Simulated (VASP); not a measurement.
OSZICAR of a VASP run on Mg2Ge (antifluorite):

### OSZICAR
```
       N       E                     dE             d eps       ncg     rms          rms(c)
DAV:   1     0.730830691612E+02    0.73083E+02   -0.79605E+03   530   0.197E+03
DAV:   2    -0.437081658685E+00   -0.73520E+02   -0.71177E+02   525   0.389E+02
DAV:   3    -0.949361387924E+01   -0.90565E+01   -0.87622E+01   655   0.918E+01
DAV:   4    -0.975855005910E+01   -0.26494E+00   -0.26488E+00   570   0.169E+01
DAV:   5    -0.976418970225E+01   -0.56396E-02   -0.56395E-02   673   0.273E+00    0.330E+00
DAV:   6    -0.932850449571E+01    0.43569E+00   -0.58312E-01   630   0.385E+00    0.169E+00
DAV:   7    -0.923461325927E+01    0.93891E-01   -0.29555E-01   650   0.388E+00    0.512E-01
DAV:   8    -0.923301407789E+01    0.15992E-02   -0.15964E-02   610   0.219E+00    0.113E-01
DAV:   9    -0.923272312817E+01    0.29095E-03   -0.13091E-03   655   0.703E-01    0.245E-02
DAV:  10    -0.923271840619E+01    0.47220E-05   -0.59801E-05   580   0.647E-02    0.791E-03
DAV:  11    -0.923272191436E+01   -0.35082E-05   -0.71553E-06   635   0.292E-02    0.336E-03
DAV:  12    -0.923272174595E+01    0.16841E-06   -0.13295E-06   340   0.136E-02
   1 F= -.92327217E+01 E0= -.92327195E+01  d E =-.923272E+01
       N       E                     dE             d eps       ncg     rms          rms(c)
DAV:   1    -0.928400060887E+01   -0.51279E-01   -0.64823E-01   650   0.147E+01    0.124E+00
DAV:   2    -0.924662189765E+01    0.37379E-01   -0.65129E-02   630   0.459E+00    0.618E-01
DAV:   3    -0.923681231665E+01    0.98096E-02   -0.12253E-02   640   0.172E+00    0.191E-01
DAV:   4    -0.923570721851E+01    0.11051E-02   -0.90491E-04   615   0.486E-01    0.662E-02
DAV:   5    -0.923568649308E+01    0.20725E-04   -0.23532E-05   618   0.580E-02    0.220E-02
DAV:   6    -0.923568728389E+01   -0.79081E-06   -0.25187E-06   411   0.282E-02
   2 F= -.92356873E+01 E0= -.92356833E+01  d E =-.296554E-02
```

Question: Which electronic solver shows in the log?

Answer: It is blocked Davidson (ALGO = Normal, or the opening steps of other solvers). The INCAR had ALGO = Normal.

Question: Can the final energy be trusted as converged?

Answer: The calculation finished and met its thresholds. It stopped with EDIFF = 1E-6, NELM = 100, NSW = 60 and EDIFFG = -0.01 after 2 ionic steps (PBEsol GGA, plane waves, VASP's PBE PAW potentials (set 64)).

The compound is Mg2Ge in the antifluorite structure. This run relaxes it. Symmetry was kept, so distortions that lower it aren't found.
